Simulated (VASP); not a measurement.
OSZICAR of a VASP run on Na$_{2}$S (antifluorite):

### OSZICAR
```
       N       E                     dE             d eps       ncg     rms          rms(c)
DAV:   1     0.141119608592E+03    0.14112E+03   -0.10675E+04   280   0.147E+03
DAV:   2     0.288574082291E+00   -0.14083E+03   -0.13862E+03   316   0.360E+02
DAV:   3    -0.106054083649E+02   -0.10894E+02   -0.10819E+02   340   0.971E+01
DAV:   4    -0.108233418136E+02   -0.21793E+00   -0.21729E+00   328   0.149E+01
DAV:   5    -0.108283000221E+02   -0.49582E-02   -0.49581E-02   378   0.218E+00    0.369E+00
DAV:   6    -0.100170136903E+02    0.81129E+00   -0.17914E+00   308   0.667E+00    0.295E+00
DAV:   7    -0.996468397759E+01    0.52330E-01   -0.23726E-01   304   0.248E+00    0.194E+00
DAV:   8    -0.997373337793E+01   -0.90494E-02   -0.18420E-02   304   0.128E+00    0.594E-01
DAV:   9    -0.997365483228E+01    0.78546E-04   -0.76879E-04   346   0.231E-01    0.396E-01
DAV:  10    -0.997540455918E+01   -0.17497E-02   -0.32759E-03   280   0.359E-01    0.112E-01
DAV:  11    -0.997542936639E+01   -0.24807E-04   -0.88598E-05   340   0.973E-02    0.151E-02
DAV:  12    -0.997545882966E+01   -0.29463E-04   -0.49224E-05   280   0.410E-02    0.109E-02
DAV:  13    -0.997545890368E+01   -0.74020E-07   -0.44526E-06   340   0.117E-02
   1 F= -.99754589E+01 E0= -.99754589E+01  d E =-.997546E+01
       N       E                     dE             d eps       ncg     rms          rms(c)
DAV:   1    -0.997663762929E+01   -0.11788E-02   -0.26649E-02   340   0.286E+00    0.224E-01
DAV:   2    -0.997582696956E+01    0.81066E-03   -0.13403E-03   340   0.448E-01    0.101E-01
DAV:   3    -0.997564067755E+01    0.18629E-03   -0.32465E-04   322   0.255E-01    0.429E-02
DAV:   4    -0.997561667279E+01    0.24005E-04   -0.12926E-05   336   0.307E-02    0.169E-02
DAV:   5    -0.997561289289E+01    0.37799E-05   -0.70187E-07   152   0.846E-03    0.611E-03
DAV:   6    -0.997561267566E+01    0.21723E-06   -0.22042E-07   158   0.944E-03
   2 F= -.99756127E+01 E0= -.99756127E+01  d E =-.153772E-03
```

Q: Which electronic solver shows in the log?

A: It is blocked Davidson (ALGO = Normal, or the opening steps of other solvers). The INCAR had ALGO = Normal.

Q: Can the final energy be trusted as converged?

A: The calculation finished and met its thresholds. It stopped with EDIFF = 1E-6, NELM = 100, NSW = 60 and EDIFFG = -0.02 after 2 ionic steps (PBE GGA, plane waves, VASP's PBE PAW potentials (set 64)).

The compound is Na2S in the antifluorite structure. This run relaxes it. Symmetry was kept, so distortions that lower it aren't found. The start is the result of an earlier pass.
